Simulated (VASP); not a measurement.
These are modified Becke-Johnson potential (mBJ), VASP's PBE PAW potentials (set 64) (plane waves; VASP) values and carry that method's errors.

VASP input:

**INCAR**
```
! general
SYSTEM  = CoO
PREC    = Accurate
ENCUT   = 500
LREAL   = .False.
LASPH   = .True.

! electronic loop
EDIFF   = 1E-6
NELM    = 200
ALGO    = Normal
LMAXMIX = 4
LMIXTAU = .True.

! smearing
ISMEAR  = 0
SIGMA   = 0.05

! functional
METAGGA = MBJ

! spin
ISPIN   = 2

! ions
ISIF    = 0

! output
LWAVE   = .False.
LCHARG  = .False.
LORBIT  = 10
```

### KPOINTS
```
Automatic mesh
0
Gamma
6 6 4
0 0 0
```

POSCAR:
```
CoO
1.0
  3.1670862626   0.0000000000   0.0000000000
 -1.5835431313   2.7427770307   0.0000000000
  0.0000000000   0.0000000000   5.2835911045
Co O
2 2
Cartesian
 -1.5835431313   2.7427770307   0.0374389882
 -0.0000015835   1.8285189347   2.6793375984
 -1.5835431313   2.7427770307   1.9438061296
 -0.0000015835   1.8285189347   4.5857017166
```

### KPOINTS_OPT
```
k-points along high-symmetry lines
7
Line-mode
Reciprocal
  0.000000   0.000000   0.000000 ! GAMMA
  0.500000   0.000000   0.000000 ! M

  0.500000   0.000000   0.000000 ! M
  0.333333   0.333333   0.000000 ! K

  0.333333   0.333333   0.000000 ! K
  0.000000   0.000000   0.000000 ! GAMMA

  0.000000   0.000000   0.000000 ! GAMMA
  0.000000   0.000000   0.500000 ! A

  0.000000   0.000000   0.500000 ! A
  0.500000   0.000000   0.500000 ! L

  0.500000   0.000000   0.500000 ! L
  0.333333   0.333333   0.500000 ! H

  0.333333   0.333333   0.500000 ! H
  0.000000   0.000000   0.500000 ! A

  0.500000   0.000000   0.500000 ! L
  0.500000   0.000000   0.000000 ! M

  0.333333   0.333333   0.500000 ! H
  0.333333   0.333333   0.000000 ! K
```

POTCAR, in this order: Co O (PBE.64 set). Program: vasp_std. Read from the step before: WAVECAR. The INCAR's line for the spin-polarised start is left out here.

Output of the run:

File OSZICAR:
```
       N       E                     dE             d eps       ncg     rms          rms(c)
DAV:   1     0.170458767746E+03    0.17046E+03   -0.51920E+00  2042   0.284E+01    0.480E+00
DAV:   2     0.170106558704E+03   -0.35221E+00   -0.77209E+00  2812   0.377E+01    0.840E+00
DAV:   3     0.169645935817E+03   -0.46062E+00   -0.73850E-01  1888   0.870E+00    0.892E+00
DAV:   4     0.169584758522E+03   -0.61177E-01   -0.37992E-01  2174   0.382E+00    0.917E+00
DAV:   5     0.171946087648E+03    0.23613E+01   -0.45018E-01  2298   0.686E+00    0.666E+00
DAV:   6     0.175281701985E+03    0.33356E+01   -0.73198E-01  1978   0.116E+01    0.566E+00
DAV:   7     0.177366546103E+03    0.20848E+01   -0.48336E-01  2098   0.702E+00    0.457E+00
DAV:   8     0.177843667425E+03    0.47712E+00   -0.88767E-02  2100   0.273E+00    0.390E+00
DAV:   9     0.176973249166E+03   -0.87042E+00   -0.39254E-01  2050   0.442E+00    0.257E+00
DAV:  10     0.178066306412E+03    0.10931E+01   -0.67374E-02  1940   0.246E+00    0.158E+00
DAV:  11     0.178153819466E+03    0.87513E-01   -0.84125E-02  2282   0.223E+00    0.855E-01
DAV:  12     0.178305015387E+03    0.15120E+00   -0.49542E-02  2214   0.172E+00    0.383E-01
DAV:  13     0.178560858043E+03    0.25584E+00   -0.21536E-02  1824   0.144E+00    0.232E-01
DAV:  14     0.178782934189E+03    0.22208E+00   -0.52348E-03  2508   0.606E-01    0.203E-01
DAV:  15     0.178692432595E+03   -0.90502E-01   -0.15935E-03  2067   0.403E-01    0.151E-01
DAV:  16     0.178695221455E+03    0.27889E-02   -0.12585E-03  2229   0.259E-01    0.632E-02
DAV:  17     0.178671914857E+03   -0.23307E-01   -0.69164E-04  1970   0.202E-01    0.619E-02
DAV:  18     0.178703898830E+03    0.31984E-01   -0.50963E-05  2076   0.848E-02    0.350E-02
DAV:  19     0.178716276209E+03    0.12377E-01   -0.19477E-05  2216   0.368E-02    0.208E-02
DAV:  20     0.178720558663E+03    0.42825E-02   -0.16781E-05  2324   0.297E-02    0.107E-02
DAV:  21     0.178729747177E+03    0.91885E-02   -0.96975E-06  2191   0.233E-02    0.278E-03
DAV:  22     0.178730647366E+03    0.90019E-03   -0.13490E-06  1531   0.125E-02    0.160E-03
DAV:  23     0.178729181884E+03   -0.14655E-02   -0.19087E-07   930   0.499E-03    0.800E-04
DAV:  24     0.178729238423E+03    0.56539E-04   -0.50890E-08   930   0.253E-03    0.746E-04
DAV:  25     0.178730204485E+03    0.96606E-03   -0.38427E-08   930   0.179E-03    0.679E-04
DAV:  26     0.178729981003E+03   -0.22348E-03   -0.27667E-08   930   0.174E-03    0.272E-04
DAV:  27     0.178729845302E+03   -0.13570E-03   -0.13235E-08   915   0.110E-03    0.150E-04
DAV:  28     0.178729839663E+03   -0.56385E-05   -0.77908E-09   912   0.832E-04    0.133E-04
DAV:  29     0.178729855595E+03    0.15931E-04   -0.52396E-09   912   0.647E-04    0.134E-04
DAV:  30     0.178729854304E+03   -0.12902E-05   -0.38096E-09   912   0.549E-04    0.164E-04
DAV:  31     0.178729803852E+03   -0.50452E-04   -0.32626E-09   912   0.525E-04    0.219E-04
DAV:  32     0.178729783569E+03   -0.20283E-04   -0.23918E-09   912   0.445E-04    0.260E-04
DAV:  33     0.178729799706E+03    0.16137E-04   -0.18417E-09   912   0.378E-04    0.258E-04
DAV:  34     0.178729822845E+03    0.23139E-04   -0.14473E-09   912   0.352E-04    0.278E-04
DAV:  35     0.178729833043E+03    0.10197E-04   -0.11654E-09   912   0.294E-04    0.296E-04
DAV:  36     0.178729840424E+03    0.73815E-05   -0.93042E-10   912   0.267E-04    0.314E-04
DAV:  37     0.178729845762E+03    0.53377E-05   -0.70614E-10   912   0.230E-04    0.315E-04
DAV:  38     0.178729844644E+03   -0.11179E-05   -0.55633E-10   912   0.204E-04    0.324E-04
DAV:  39     0.178729844448E+03   -0.19647E-06   -0.43744E-10   912   0.176E-04
   1 F= 0.17872984E+03 E0= 0.17872984E+03  d E =-.102475E-13  mag=    -0.0000
       N       E                     dE             ncg
       N       E                     dE             ncg
       N       E                     dE             ncg
```

OUTCAR:
```
------------------------ aborting loop because EDIFF is reached ----------------------------------------
  volume of cell :       45.90
      direct lattice vectors                 reciprocal lattice vectors
     3.167086263  0.000000000  0.000000000     0.315747636  0.182296991  0.000000000
    -1.583543131  2.742777031  0.000000000     0.000000000  0.364593982  0.000000000
     0.000000000  0.000000000  5.283591105     0.000000000  0.000000000  0.189265214
 POSITION                                       TOTAL-FORCE (eV/Angst)
 -----------------------------------------------------------------------------------
      0.00000      0.00000      0.03744         0.000000     -0.000000     -0.540223
     -0.00000      1.82852      2.67934         0.000000     -0.000000     -0.541969
      0.00000      0.00000      1.94381         0.000000     -0.000000      0.541893
     -0.00000      1.82852      4.58570        -0.000000      0.000000      0.540300
 -----------------------------------------------------------------------------------
    total drift:                                0.001873     -0.001080      0.688311
  FREE ENERGIE OF THE ION-ELECTRON SYSTEM (eV)
  ---------------------------------------------------
  free  energy   TOTEN  =       178.7298444475 eV

  energy  without entropy=      178.7298444475  energy(sigma->0) =      178.72984445

     CMBJ =    1.0000

     CMBJA=   -0.0120

     CMBJB=    1.0230

     CMBJE=    0.5000

    CMBJ =    1.4119

 total charge

# of ion       s       p       d       tot
------------------------------------------
    1        0.327   0.435   7.060   7.822
    2        0.327   0.435   7.060   7.822
    3        1.618   3.714   0.000   5.332
    4        1.618   3.714   0.000   5.332
--------------------------------------------------
tot          3.891   8.297  14.120  26.308

 magnetization (x)

# of ion       s       p       d       tot
------------------------------------------
    1       -0.033  -0.041  -2.625  -2.699
    2        0.033   0.041   2.625   2.699
    3        0.007   0.076   0.000   0.083
    4       -0.007  -0.076   0.000  -0.083
--------------------------------------------------
tot         -0.000   0.000   0.000   0.000
```
(Selected blocks of OUTCAR.)

File OUTCAR:
```
 val. band max:        7.3100151184   @ k =   0.0000   0.0000   0.5000

 cond. band min:       9.8602838654   @ k =   0.0000   0.0000   0.0000


 Fermi energy:         7.5566636349

 spin component 1

 k-point     1 :       0.0000    0.0000    0.0000
  band No.  band energies     occupation
      1     -13.1960      1.00000
      2     -12.6579      1.00000
      3       1.3171      1.00000
      4       1.8654      1.00000
      5       1.8654      1.00000
      6       1.9922      1.00000
      7       3.2653      1.00000
      8       3.2653      1.00000
      9       5.4978      1.00000
     10       5.4978      1.00000
     11       6.0989      1.00000
     12       6.0989      1.00000
     13       6.2243      1.00000
     14       7.2434      1.00000
     15       7.2434      1.00000
     16       9.8603      0.00000
     17      12.1291      0.00000
     18      12.6759      0.00000
     19      12.6759      0.00000

 k-point     2 :       0.1667    0.0000    0.0000
  band No.  band energies     occupation
      1     -13.0879      1.00000
      2     -12.6044      1.00000
      3       1.5097      1.00000
      4       1.7409      1.00000
      5       1.9537      1.00000
      6       2.0651      1.00000
      7       2.8608      1.00000
      8       3.2531      1.00000
      9       5.3187      1.00000
     10       5.5077      1.00000
     11       5.7756      1.00000
     12       6.0845      1.00000
     13       6.3996      1.00000
     14       6.9121      1.00000
     15       7.1320      1.00000
     16      10.8838      0.00000
     17      11.8172      0.00000
     18      12.5110      0.00000
     19      12.5675      0.00000

 k-point     3 :       0.3333    0.0000    0.0000
  band No.  band energies     occupation
      1     -12.8555      1.00000
      2     -12.5054      1.00000
      3       1.4245      1.00000
      4       1.9730      1.00000
      5       2.1203      1.00000
...
```

mBJ is a potential without an energy functional, so only the levels count. The run has a spin-polarised start.

The structure comes from a computed database's CoO entry (P6_3mc); how it stands against other phases isn't given here. It was relaxed first. The cell's shape comes from a PBE relaxation.
